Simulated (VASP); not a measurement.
VASP runs on BaO₂ (space group I4/mmm) share one base input (PBEsol GGA, plane waves, VASP's PBE PAW potentials (set 64)) and change the settings named in each case.

File POSCAR:
```
BaO2
4.3804490
 -0.4372517520   0.4372517520   0.7858890721
  0.4372517520  -0.4372517520   0.7858890721
  0.4372517520   0.4372517520  -0.7858890721
Ba O
1 2
Cartesian
  0.0000000000   0.0000000000   0.0000000000
  0.0000000000  -0.0000000000   0.6156026280
 -0.0000000000   0.0000000000   0.9561755162
```

INCAR:
```
LREAL = F
ALGO = Normal
ENCUT = 400
NELM = 100   ! most electronic steps
SIGMA = 0.02
EDIFF = 1E-6   ! SCF stop (eV)
SYSTEM = BaO2
LCHARG = F
ISIF = 2   ! forces and stress, cell fixed
ISMEAR = -1   ! Fermi-Dirac
LMAXMIX = 4   ! l cut-off of mixed one-centre charges
LASPH = T   ! aspherical one-centre terms
LWAVE = F
PREC = Accurate
GGA = PS   ! PBEsol
```

**KPOINTS**
```
K-points
0
gamma
12 12 12
```

POTCAR, in this order: Ba_sv O (PBE.64 set). Program: vasp_std.

```json
[
 {"change": "base run", "E(σ→0) (eV/atom)": "-6.1066", "pressure (GPa)": "-6.06"},
 {"change": "GGA removed, POTCAR Ba_sv O (LDA.64 set)", "E(σ→0) (eV/atom)": "-6.4867", "pressure (GPa)": "-9.00"},
 {"change": "GGA_COMPAT = .FALSE., LNONCOLLINEAR = .TRUE., LSORBIT = .TRUE., MAGMOM = 0.0 0.0 0.0 0.0 0.0 0.0 0.0 0.0 0.0, program vasp_ncl", "E(σ→0) (eV/atom)": "-6.1712", "pressure (GPa)": "-6.07"},
 {"change": "KPOINTS 1×1×1 Γ-centred mesh", "E(σ→0) (eV/atom)": "-5.9377", "pressure (GPa)": "-4.21"}
]
```
 Energies of different potentials or functionals have different zeros.  Unless said otherwise, spin-orbit coupling is left out, though it shifts the bands of the heavy elements here. At 400 eV the pressure can carry a Pulay error.

Left out are runs that ran out of time, are held back, or changed the cell or the kind of run, fixed moments of cells without a moment, rows past the twelfth, gaps on odd meshes, pressures of charged cells and columns that move by less than the noise.

The structure comes from a computed database's BaO2 entry; how it stands against other phases isn't given here. The cell was not relaxed at this level, its lattice was scaled by up to 2.5 %.
